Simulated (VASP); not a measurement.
# ZrBr2 (Fm-3m) in VASP: single point with PBE

Aim: the single point of ZrBr2 with PBE.

All numbers are computed with VASP 6.6.1; they aren't measurements. Logs are shortened: lines on timing, memory, paths and dates and some standing lists are left out, and cuts for length are marked.

## (1) The cell of the first run

Symmetry: Fm-3m, No. 225, cubic system. Conventional cell: a = 6.806 Å, b = 6.806 Å, c = 6.806 Å, α = 90.00°, β = 90.00°, γ = 90.00°. Within 3.9 Å of Zr (site symmetry m-3m) lie 8 Br at 2.95 Å. Within 3.9 Å of Br (site symmetry -43m) lie 4 Zr at 2.95 Å and 6 Br at 3.40 Å.

## (2) Single point, PBE, collinear spin

INCAR

```
PREC = Accurate
ENCUT = 520
EDIFF = 1E-7
ISMEAR = 0
SIGMA = 0.1
LREAL = False
LASPH = True
NELM = 150
ALGO = Normal
ISIF = 2
LWAVE = False
LCHARG = False
ISPIN = 2
MAGMOM = 1.37 0 0
LORBIT = 11
LMAXMIX = 4
GGA = PE
NBANDS = 24
```

KPOINTS

```
regular mesh
0
Gamma
  12 12 12
```

POSCAR

```
ZrBr2
1.0
    0.0000000000      3.4032259758      3.4032259758
    3.4032259758      0.0000000000      3.4032259758
    3.4032259758      3.4032259758      0.0000000000
Zr Br
1 2
Direct
    0.0000000000      0.0000000000      0.0000000000
    0.2500000000      0.2500000000      0.2500000000
    0.7500000000      0.7500000000      0.7500000000
```

Potentials or basis: VASP PAW PBE potentials, release 64 (Zr_sv, Br).

Command:

```console
cat potpaw_PBE.64/Zr_sv/POTCAR potpaw_PBE.64/Br/POTCAR > POTCAR
mpirun -np 1 vasp_std > vasp.out
```

OUTCAR:

```text
PREC = Accurate
   ENCUT = 520
   EDIFF = 1E-7
   ISMEAR = 0
   LREAL = False
   LASPH = True
   NELM = 150
   ISIF = 2
   ISPIN = 2
   LORBIT = 11
   GGA = PE

 ion  position               nearest neighbor table
   1  0.000  0.000  0.000-   3 2.95   3 2.95   3 2.95   2 2.95   3 2.95   2 2.95   2 2.95   2 2.95

   2  0.250  0.250  0.250-   1 2.95   1 2.95   1 2.95   1 2.95
   3  0.750  0.750  0.750-   1 2.95   1 2.95   1 2.95   1 2.95

  LATTYP: Found a face centered cubic cell.
 ALAT       =     6.8064519516

  Lattice vectors:

 A1 = (   0.0000000000,   3.4032259758,   3.4032259758)
 A2 = (   3.4032259758,   0.0000000000,   3.4032259758)
 A3 = (   3.4032259758,   3.4032259758,   0.0000000000)

Analysis of symmetry for initial positions (statically):
=====================================================================
 Subroutine PRICEL returns:
 Original cell was already a primitive cell.

 Routine SETGRP: Setting up the symmetry group for a
 face centered cubic supercell.

 Subroutine GETGRP returns: Found 48 space group operations
 (whereof 48 operations were pure point group operations)
 out of a pool of 48 trial point group operations.

The static configuration has the point symmetry O_h .

Analysis of symmetry for dynamics (positions and initial velocities):
=====================================================================
 Subroutine PRICEL returns:
 Original cell was already a primitive cell.

 Routine SETGRP: Setting up the symmetry group for a
 face centered cubic supercell.

 Subroutine GETGRP returns: Found 48 space group operations
 (whereof 48 operations were pure point group operations)
 out of a pool of 48 trial point group operations.

The dynamic configuration has the point symmetry O_h .

Analysis of structural, dynamic, and magnetic symmetry:
=====================================================================
 Subroutine PRICEL returns:
 Original cell was already a primitive cell.

 Routine SETGRP: Setting up the symmetry group for a
 face centered cubic supercell.

 Subroutine GETGRP returns: Found 48 space group operations
 (whereof 48 operations were pure point group operations)
 out of a pool of 48 trial point group operations.

The overall configuration has the point symmetry O_h .

 Subroutine INISYM returns: Found 48 space group operations
 (whereof 48 operations are pure point group operations),
 and found     1 'primitive' translations

----------------------------------------------------------------------------------------

                                     Primitive cell

  volume of cell :      78.8320

  direct lattice vectors                    reciprocal lattice vectors
     0.000000000  3.403225976  3.403225976    -0.146919424  0.146919424  0.146919424
     3.403225976  0.000000000  3.403225976     0.146919424 -0.146919424  0.146919424
     3.403225976  3.403225976  0.000000000     0.146919424  0.146919424 -0.146919424

  length of vectors
     4.812888331  4.812888331  4.812888331     0.254471907  0.254471907  0.254471907

  position of ions in fractional coordinates (direct lattice)
     0.000000000  0.000000000  0.000000000
     0.250000000  0.250000000  0.250000000
     0.750000000  0.750000000  0.750000000

  ion indices of the primitive-cell ions
   primitive index   ion index
                 1           1
                 2           2
                 3           3

----------------------------------------------------------------------------------------

 KPOINTS: regular mesh

Automatic generation of k-mesh.
 Grid dimensions read from file:
 generate k-points for:   12   12   12

 Generating k-lattice:

  Cartesian coordinates                     Fractional coordinates (reciprocal lattice)
    -0.012243285  0.012243285  0.012243285     0.083333333  0.000000000  0.000000000
     0.012243285 -0.012243285  0.012243285     0.000000000  0.083333333  0.000000000
     0.012243285  0.012243285 -0.012243285     0.000000000  0.000000000  0.083333333

  Length of vectors
     0.021205992  0.021205992  0.021205992

  Shift w.r.t. Gamma in fractional coordinates (k-lattice)
     0.000000000  0.000000000  0.000000000

 Subroutine IBZKPT returns following result:
 ===========================================

 Found     72 irreducible k-points:

 Following reciprocal coordinates:
            Coordinates               Weight
  0.000000  0.000000  0.000000      1.000000
  0.083333  0.000000  0.000000      8.000000
  0.166667  0.000000  0.000000      8.000000
  0.250000  0.000000  0.000000      8.000000
  0.333333  0.000000  0.000000      8.000000
  0.416667  0.000000  0.000000      8.000000
[... 16 lines left out ...]
  0.500000  0.166667  0.000000     24.000000
 -0.416667  0.166667  0.000000     24.000000
 [... further k-points ...]
   k-points           NKPTS =     72   k-points in BZ     NKDIM =     72   number of bands    NBANDS=     24
   number of dos      NEDOS =    301   number of ions     NIONS =      3
   total plane-waves  NPLWV =  46656
   dimension x,y,z NGX =    36 NGY =   36 NGZ =   36
   dimension x,y,z NGXF=    72 NGYF=   72 NGZF=   72
   ions per type =               1   2
   NGX,Y,Z   is equivalent  to a cutoff of  12.44, 12.44, 12.44 a.u.
   NGXF,Y,Z  is equivalent  to a cutoff of  24.87, 24.87, 24.87 a.u.
 SYSTEM =  unknown system
   PREC   = accura    normal or accurate (medium, high low for compatibility)
   ISTART =      0    job   : 0-new  1-cont  2-samecut
   ICHARG =      2    charge: 1-file 2-atom 10-const
   ISPIN  =      2    spin polarized calculation?
   LNONCOLLINEAR =      F non collinear calculations
   LSORBIT =      F    spin-orbit coupling
   LASPH  =      T    aspherical Exc in radial PAW
   ENCUT  =  520.0 eV  38.22 Ry    6.18 a.u.   8.95  8.95  8.95*2*pi/ulx,y,z
   NELM   =    150;   NELMIN=  2; NELMDL= -5     # of ELM steps
   EDIFF  = 0.1E-06   stopping-criterion for ELM
   LREAL  =      F    real-space projection
   EDIFFG = 0.1E-05   stopping-criterion for IOM
   NSW    =      0    number of steps for IOM
   IBRION =     -1    ionic relax: 0-MD 1-quasi-New 2-CG
   NFREE  =      0    steps in history (QN), initial steepest desc. (CG)
   ISIF   =      2    stress and relaxation
   ISYM   =      2    0-nonsym 1-usesym 2-fastsym
   POTIM  = 0.5000    time-step for ionic-motion
   TEBEG  =    0.0;   TEEND  =   0.0 temperature during run
   PSTRESS=    0.0 pullay stress
   NELECT =      26.0000    total number of electrons
   NUPDOWN=      -1.0000    fix difference up-down
   EMIN   =  10.00;   EMAX   =-10.00  energy-range for DOS
   EFERMI =   0.00;   METHOD = LEGACY
   ISMEAR =     0;   SIGMA  =   0.10  broadening in eV -4-tet -1-fermi 0-gaus
   EFERMI_NEDOS =   21; number of points for ismear=-14 and -15
   IALGO  =     38    algorithm
   IMIX   =      4    mixing-type and parameters
     AMIX     =   0.40;   BMIX     =  1.00
     AMIX_MAG =   1.60;   BMIX_MAG =  1.00
  volume/ion in A,a.u.               =      26.28       177.33
  Fermi-wavevector in a.u.,A,eV,Ry     =   1.131093  2.137457 17.406919  1.279372
  Thomas-Fermi vector in A             =   2.267792
   LORBIT       =     11    0 simple, 1 ext, 2 COOP (PROOUT), +10 PAW based schemes
   GGA     = PE    functional components
   LHFCALC =     F    Hartree Fock is set to
   AEXX    =    0.0000 exact exchange contribution
   IVDW    =     0    specifies the selected vdW correction
   LEPSILON=     F    determine dielectric tensor
   LRPA    =     F    only Hartree local field effects (RPA)
 spin polarized calculation
 Gauss-broadening in eV      SIGMA  =   0.10
  energy-cutoff  :      520.00
  volume of cell :       78.83
 maximum number of plane-waves:      2158
   NGX = 17   NGY = 17   NGZ = 17

 number of electron      26.0000004 magnetization       1.9999782

 Free energy of the ion-electron system (eV)
  ---------------------------------------------------
  ext. energy  EPLUGINS =         0.00000000
  ---------------------------------------------------
  free energy    TOTEN  =       -14.14968926 eV

  energy without entropy =      -14.14968848  energy(sigma->0) =      -14.14968887

 E-fermi :   6.1845     XC(G=0):  -9.3825

 val. band max:        5.9050214160   @ k =   0.5000   0.5000   0.0000
 cond. band min:       6.4086552217   @ k =   0.5000   0.5000   0.0000
 fundamental gap:      0.5036338057
 Fermi energy:         6.1844603138

 spin component 1

 k-point     1 :       0.0000    0.0000    0.0000
  band No.  band energies     occupation
      1     -44.1992      1.00000
      2     -22.3200      1.00000
      3     -22.3200      1.00000
      4     -22.3199      1.00000
      5     -11.6441      1.00000
      6     -10.1480      1.00000
[... 16 lines left out ...]
     23      13.8699      0.00000
     24      14.1835      0.00000
[... 598 lines left out ...]
      2     -22.3461      1.00000
      3     -22.3290      1.00000
      4     -22.3241      1.00000
      5     -10.9305      1.00000
      6     -10.7927      1.00000
[... 16 lines left out ...]
     23      14.4778      0.00000
     24      14.7275      0.00000

 [... further k-points ...]

 spin component 2

 k-point     1 :       0.0000    0.0000    0.0000
  band No.  band energies     occupation
      1     -43.3876      1.00000
      2     -21.3549      1.00000
      3     -21.3549      1.00000
      4     -21.3549      1.00000
      5     -11.6183      1.00000
      6     -10.1722      1.00000
[... 16 lines left out ...]
     23      14.4580      0.00000
     24      14.6538      0.00000
[... 598 lines left out ...]
      2     -21.3837      1.00000
      3     -21.3647      1.00000
      4     -21.3594      1.00000
      5     -10.9296      1.00000
      6     -10.7979      1.00000
[... 16 lines left out ...]
     23      14.6860      0.00000
     24      15.0143      0.00000

 [... further k-points ...]
[... 5 lines left out ...]
  --------------------------------------------------------------------------------------
  -------------------------------------------------------------------------------------
  Total        0.0141756      0.0141756      0.0141756      0.0000000      0.0000000     -0.0000000
  in kB        0.2881040      0.2881040      0.2881040      0.0000000      0.0000000     -0.0000000
  external PRESSURE =       0.2881040 kB  Pullay stress =       0.0000000 kB

 VOLUME and BASIS-vectors are now :
 -----------------------------------------------------------------------------
  energy-cutoff  :      520.00
  volume of cell :       78.83
      direct lattice vectors                 reciprocal lattice vectors
     0.000000000  3.403225976  3.403225976    -0.146919424  0.146919424  0.146919424
     3.403225976  0.000000000  3.403225976     0.146919424 -0.146919424  0.146919424
     3.403225976  3.403225976  0.000000000     0.146919424  0.146919424 -0.146919424

 POSITION                                       TOTAL-FORCE (eV/Angst)
 -----------------------------------------------------------------------------------
      0.00000      0.00000      0.00000         0.000000     -0.000000      0.000000
      1.70161      1.70161      1.70161         0.000000      0.000000      0.000000
      5.10484      5.10484      5.10484        -0.000000     -0.000000     -0.000000
 -----------------------------------------------------------------------------------
    total drift:                                0.000000      0.000000      0.000000

  FREE ENERGIE OF THE ION-ELECTRON SYSTEM (eV)
  ---------------------------------------------------
  free  energy   TOTEN  =       -14.1496892641 eV

  energy  without entropy=      -14.1496884798  energy(sigma->0) =      -14.14968887

 total charge

# of ion       s       p       d       tot
------------------------------------------
    1        2.096   5.926   1.699   9.721
    2        1.608   3.255   0.032   4.895
    3        1.608   3.255   0.032   4.895
--------------------------------------------------
tot          5.313  12.435   1.762  19.510

 magnetization (x)

# of ion       s       p       d       tot
------------------------------------------
    1        0.027   0.010   1.284   1.321
    2       -0.002  -0.038   0.020  -0.020
    3       -0.002  -0.038   0.020  -0.020
--------------------------------------------------
tot          0.023  -0.066   1.323   1.280
```

Wall time 3.5 min (1 thread of Intel Xeon Platinum 8488C (Sapphire Rapids), shared host); peak memory 0.38 GiB.

What came out:

```yaml
Free_energy: -14.1497 eV
Pressure: 0.0 GPa
Band_gap_on_the_k_mesh: 0.50 eV
Net_moment: 2.00 μB per cell
Site_moments: Zr +1.32; Br -0.02 μB
Valence_electrons_inside_the_program's_atomic_spheres: Zr 9.72; Br 4.89
```

Levels at points of the mesh, in eV from the valence-band top:
Spin up:
```
           k point  band 12  band 13  band 14  band 15  band 16  band 17
(0.00, 0.00, 0.00)    -3.61    -0.75    -0.75     0.90     2.87     2.87
(0.50, 0.00, 0.00)    -4.91    -0.31    -0.31     0.87     2.39     2.39
(0.50, 0.50, 0.00)    -2.87    -0.88     0.00     0.79     1.63     1.63
```
Spin down:
| k point | band 10 | band 11 | band 12 | band 13 | band 14 | band 15 |
| --- | --- | --- | --- | --- | --- | --- |
| (0.00, 0.00, 0.00) | -3.58 | -3.58 | -3.58 | 0.87 | 0.87 | 1.72 |
| (0.50, 0.00, 0.00) | -5.12 | -4.84 | -4.84 | 1.24 | 1.24 | 1.61 |
| (0.50, 0.50, 0.00) | -3.75 | -3.75 | -2.88 | 0.50 | 1.50 | 1.94 |
